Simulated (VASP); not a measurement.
Computed with PBE GGA, VASP's PBE PAW potentials (set 64) (plane waves; VASP).

VASP ran on this input.

POSCAR:
```
SrO
1
    0.0130119765     2.6023952996     2.6023952996
    2.6023952996     0.0130119765     2.6023952996
    2.6154072761     2.6154072761     0.0000000000
Sr O
1 1
Direct
  0.0000000000   0.0000000000   0.0000000000
  0.5000000000   0.5000000000   0.5000000000
```

**INCAR**
```
ALGO = Normal
EDIFF = 1E-7
EDIFFG = -0.01
ENCUT = 600
GGA = PE
IBRION = 2
ISIF = 2
ISMEAR = 0
LASPH = .TRUE.
LCHARG = .FALSE.
LMAXMIX = 4
LREAL = .FALSE.
LWAVE = .FALSE.
NELM = 100
NSW = 30
PREC = Accurate
SIGMA = 0.05
SYSTEM = SrO
```

KPOINTS:
```
Automatic mesh
0
gamma
 8 8 8
0 0 0
```

POTCAR, in this order: Sr_sv O (PBE.64 set). Program: vasp_std.

Output of the run:

OUTCAR:
```
 ion  position               nearest neighbor table
   1  0.000  0.000  0.000-   2 2.60   2 2.60   2 2.60   2 2.60   2 2.60   2 2.60
   2  0.500  0.500  0.500-   1 2.60   1 2.60   1 2.60   1 2.60   1 2.60   1 2.60
  LATTYP: Found a body centered orthorhombic cell.
 ALAT       =     3.6619410137
 B/A-ratio  =     1.0100502513
 C/A-ratio  =     1.4213201632
 Subroutine PRICEL returns:
 Original cell was already a primitive cell.
 Subroutine GETGRP returns: Found  8 space group operations
The static configuration has the point symmetry D_2h.
The dynamic configuration has the point symmetry D_2h.
 Subroutine INISYM returns: Found  8 space group operations
 Subroutine IBZKPT returns following result:
 Found     95 irreducible k-points:

 Following reciprocal coordinates:
            Coordinates               Weight
  0.000000  0.000000  0.000000      1.000000
  0.125000 -0.000000  0.000000      4.000000
  0.250000 -0.000000  0.000000      4.000000
  0.375000 -0.000000  0.000000      4.000000
  0.500000 -0.000000  0.000000      2.000000
  0.125000  0.125000  0.000000      2.000000
  0.250000  0.125000  0.000000      4.000000
...
```

File OSZICAR:
```
       N       E                     dE             d eps       ncg     rms          rms(c)
DAV:   1     0.843840484648E+02    0.84384E+02   -0.93802E+03  2280   0.145E+03
DAV:   2    -0.100582894281E+02   -0.94442E+02   -0.86442E+02  3012   0.263E+02
DAV:   3    -0.141342272219E+02   -0.40759E+01   -0.40454E+01  3036   0.538E+01
DAV:   4    -0.142521760077E+02   -0.11795E+00   -0.11791E+00  3120   0.817E+00
DAV:   5    -0.142537976870E+02   -0.16217E-02   -0.16217E-02  3092   0.833E-01    0.157E+01
DAV:   6    -0.121821142002E+02    0.20717E+01   -0.10649E+01  2688   0.241E+01    0.189E+01
DAV:   7    -0.120628391413E+02    0.11928E+00   -0.63221E-01  2880   0.702E+00    0.107E+01
DAV:   8    -0.120546721954E+02    0.81669E-02   -0.14076E-01  2424   0.421E+00    0.767E-01
DAV:   9    -0.120552946978E+02   -0.62250E-03   -0.13379E-02  3272   0.974E-01    0.222E-01
DAV:  10    -0.120559949688E+02   -0.70027E-03   -0.11401E-03  2444   0.343E-01    0.629E-02
DAV:  11    -0.120561237886E+02   -0.12882E-03   -0.20057E-04  2736   0.125E-01    0.457E-02
DAV:  12    -0.120561405579E+02   -0.16769E-04   -0.26238E-05  2512   0.513E-02    0.279E-02
DAV:  13    -0.120561391912E+02    0.13667E-05   -0.34245E-06  2908   0.224E-02    0.263E-03
DAV:  14    -0.120561390233E+02    0.16790E-06   -0.45622E-07  2764   0.642E-03    0.143E-03
DAV:  15    -0.120561389980E+02    0.25369E-07   -0.36862E-08  1696   0.192E-03
   1 F= -.12056139E+02 E0= -.12056139E+02  d E =-.120561E+02
```

**OUTCAR**
```
------------------------ aborting loop because EDIFF is reached ----------------------------------------
  FORCE on cell =-STRESS in cart. coord.  units (eV):
  Direction    XX          YY          ZZ          XY          YZ          ZX
  --------------------------------------------------------------------------------------
  Total       -0.0133561     -0.0133561     -0.0148624     -0.1194733      0.0000000      0.0000000
  in kB       -0.6070863     -0.6070863     -0.6755554     -5.4305315      0.0000000      0.0000000
  external PRESSURE =      -0.6299093 kB  Pullay stress =       0.0000000 kB
  volume of cell :       35.25
      direct lattice vectors                 reciprocal lattice vectors
     0.013011976  2.602395300  2.602395300    -0.193096169  0.193096169  0.192130688
     2.602395300  0.013011976  2.602395300     0.193096169 -0.193096169  0.192130688
     2.615407276  2.615407276  0.000000000     0.191174814  0.191174814 -0.192130688
  FREE ENERGIE OF THE ION-ELECTRON SYSTEM (eV)
  ---------------------------------------------------
  free  energy   TOTEN  =       -12.0561389980 eV

  energy  without entropy=      -12.0561389980  energy(sigma->0) =      -12.05613900

 reached required accuracy - stopping structural energy minimisation
```
(Selected blocks of OUTCAR.)

The compound is SrO in the rock salt structure. This cell was strained or had an atom moved on purpose.
